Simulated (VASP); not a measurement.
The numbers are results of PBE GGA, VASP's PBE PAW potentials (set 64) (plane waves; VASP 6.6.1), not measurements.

VASP ran on this input.

INCAR:
```
LMAXMIX = 6
IBRION = 2   # conjugate gradients
NSW = 40
PREC = Accurate
ENCUT = 400   # plane-wave cut-off (eV)
LWAVE = .False.
SIGMA = 0.1   # width (eV)
ISMEAR = 1   # Methfessel-Paxton
SYSTEM = CuAu
ALGO = Normal
LCHARG = .False.
ISIF = 2   # forces and stress, cell fixed
EDIFFG = -0.01   # ionic stop
LASPH = .True.   # aspherical one-centre terms
LREAL = .False.
NELM = 100
GGA = PE   # PBE
EDIFF = 1E-6   # SCF stop (eV)
```

**KPOINTS**
```
kpoints
0
gamma
 10 10 8
0 0 0
```

File POSCAR:
```
CuAu
1.0
  2.8000000000   0.0000000000   0.0000000000
  0.0000000000   2.8000000000   0.0000000000
  0.0000000000   0.0000000000   3.6700000000
Cu Au
1 1
direct
  0.0428571429   0.0178571429   0.0000000000
  0.5000000000   0.5000000000   0.5000000000
```

POTCAR, in this order: Cu Au (PBE.64 set). Program: vasp_std.

Output

**OUTCAR**
```
 ion  position               nearest neighbor table
   1  0.043  0.018  0.000-   2 2.61   2 2.61   2 2.67   2 2.67   2 2.74   2 2.74   2 2.79   2 2.79
  LATTYP: Found a simple tetragonal cell.
 ALAT       =     2.8000000000
 C/A-ratio  =     1.3107142857
 Subroutine PRICEL returns:
 Original cell was already a primitive cell.
 Subroutine GETGRP returns: Found  2 space group operations
The static configuration has the point symmetry C_1h.
The dynamic configuration has the point symmetry C_1h.
 Subroutine INISYM returns: Found  2 space group operations
 Subroutine IBZKPT returns following result:
 Found    260 irreducible k-points:

 Following reciprocal coordinates:
            Coordinates               Weight
  0.000000  0.000000  0.000000      1.000000
  0.100000  0.000000  0.000000      2.000000
  0.000000  0.100000  0.000000      2.000000
  0.200000  0.000000  0.000000      2.000000
  0.000000  0.200000  0.000000      2.000000
  0.300000  0.000000  0.000000      2.000000
  0.000000  0.300000  0.000000      2.000000
  0.400000  0.000000  0.000000      2.000000
  0.000000  0.400000  0.000000      2.000000
...
```

**OSZICAR**
```
       N       E                     dE             d eps       ncg     rms          rms(c)
DAV:   1     0.114785227305E+03    0.11479E+03   -0.96163E+03  8055   0.176E+03
DAV:   2    -0.435014608462E+01   -0.11914E+03   -0.11362E+03  8010   0.301E+02
DAV:   3    -0.793904822282E+01   -0.35889E+01   -0.35544E+01  9795   0.629E+01
DAV:   4    -0.797688727247E+01   -0.37839E-01   -0.37831E-01  8787   0.549E+00
DAV:   5    -0.797813616326E+01   -0.12489E-02   -0.12489E-02 11889   0.110E+00    0.118E+01
DAV:   6    -0.738086330473E+01    0.59727E+00   -0.76157E+00  7907   0.804E+01    0.547E+00
DAV:   7    -0.708685846634E+01    0.29400E+00   -0.29975E+00  9497   0.862E+01    0.616E+00
DAV:   8    -0.700937449880E+01    0.77484E-01   -0.28575E-01  9856   0.157E+01    0.295E+00
DAV:   9    -0.700173871458E+01    0.76358E-02   -0.25724E-02 12156   0.392E+00    0.186E-01
DAV:  10    -0.700131948224E+01    0.41923E-03   -0.38431E-03 10167   0.805E-01    0.113E-01
DAV:  11    -0.700130589139E+01    0.13591E-04   -0.14292E-04 11073   0.166E-01    0.375E-02
DAV:  12    -0.700130090024E+01    0.49911E-05   -0.55910E-06 10046   0.783E-02    0.400E-03
DAV:  13    -0.700130077996E+01    0.12028E-06   -0.79122E-07  5128   0.262E-02
   1 F= -.70013008E+01 E0= -.70010782E+01  d E =-.700130E+01
       N       E                     dE             d eps       ncg     rms          rms(c)
DAV:   1    -0.701022205182E+01   -0.89212E-02   -0.67206E+00  7807   0.193E+01    0.164E-01
DAV:   2    -0.702150518688E+01   -0.11283E-01   -0.11565E-01 12179   0.485E+00    0.239E-01
DAV:   3    -0.702094684048E+01    0.55835E-03   -0.11023E-03 10348   0.108E+00    0.148E-01
DAV:   4    -0.702084627581E+01    0.10056E-03   -0.54502E-05  9664   0.668E-02    0.135E-01
DAV:   5    -0.702042794544E+01    0.41833E-03   -0.16140E-03 11741   0.641E-01    0.169E-02
DAV:   6    -0.702042803775E+01   -0.92313E-07   -0.29587E-05 11685   0.109E-01    0.129E-02
DAV:   7    -0.702042466583E+01    0.33719E-05   -0.12293E-05 11698   0.894E-02    0.276E-03
DAV:   8    -0.702042465705E+01    0.87794E-08   -0.25651E-07  4642   0.137E-02
   2 F= -.70204247E+01 E0= -.70202082E+01  d E =-.191239E-01
       N       E                     dE             d eps       ncg     rms          rms(c)
DAV:   1    -0.700044219005E+01    0.19982E-01   -0.19969E+01  7835   0.342E+01    0.286E-01
DAV:   2    -0.703620347051E+01   -0.35761E-01   -0.36469E-01 12211   0.775E+00    0.379E-01
DAV:   3    -0.703471770003E+01    0.14858E-02   -0.29897E-03 10661   0.175E+00    0.241E-01
DAV:   4    -0.703445728713E+01    0.26041E-03   -0.13892E-04  9228   0.107E-01    0.222E-01
DAV:   5    -0.703326240300E+01    0.11949E-02   -0.44769E-03 11686   0.945E-01    0.278E-02
DAV:   6    -0.703325959397E+01    0.28090E-05   -0.74240E-05 11413   0.169E-01    0.187E-02
DAV:   7    -0.703325316829E+01    0.64257E-05   -0.28935E-05 11833   0.130E-01    0.426E-03
DAV:   8    -0.703325324866E+01   -0.80365E-07   -0.80535E-07  4782   0.292E-02
   3 F= -.70332532E+01 E0= -.70330449E+01  d E =-.319525E-01
```

File OUTCAR:
```
------------------------ aborting loop because EDIFF is reached ----------------------------------------
  FORCE on cell =-STRESS in cart. coord.  units (eV):
  Direction    XX          YY          ZZ          XY          YZ          ZX
  --------------------------------------------------------------------------------------
  Total        1.2532205      1.2539033      0.9190165     -0.0005190      0.0000000      0.0000000
  in kB       69.7840128     69.8220337     51.1742809     -0.0288984      0.0000000      0.0000000
  external PRESSURE =      63.5934425 kB  Pullay stress =       0.0000000 kB
  volume of cell :       28.77
      direct lattice vectors                 reciprocal lattice vectors
     2.800000000  0.000000000  0.000000000     0.357142857  0.000000000  0.000000000
     0.000000000  2.800000000  0.000000000     0.000000000  0.357142857  0.000000000
     0.000000000  0.000000000  3.670000000     0.000000000  0.000000000  0.272479564
 POSITION                                       TOTAL-FORCE (eV/Angst)
 -----------------------------------------------------------------------------------
      0.06077      0.02407      0.00000        -0.005377      0.006545      0.000000
      1.45923      1.42593      1.83500         0.005377     -0.006545      0.000000
 -----------------------------------------------------------------------------------
    total drift:                                0.000366     -0.001319     -0.000001
  FREE ENERGIE OF THE ION-ELECTRON SYSTEM (eV)
  ---------------------------------------------------
  free  energy   TOTEN  =        -7.0332532487 eV

  energy  without entropy=       -7.0326282614  energy(sigma->0) =       -7.03304492

 reached required accuracy - stopping structural energy minimisation
```
(Selected blocks of OUTCAR.)

### CONTCAR
```
CuAu
   1.00000000000000
     2.7999999999999998    0.0000000000000000    0.0000000000000000
     0.0000000000000000    2.7999999999999998    0.0000000000000000
     0.0000000000000000    0.0000000000000000    3.6699999999999999
  Cu              Au
     1     1
Direct
     0.0217022134598329    0.0085947625426901    0.0000000000000000
     0.5211549294401645    0.5092623803573085    0.5000000000000000
```

The compound is CuAu in the L1_0 structure. In the starting cell atoms are displaced from their ideal sites. This run relaxes the ions in a fixed cell. Symmetry was kept, so distortions that lower it aren't found.
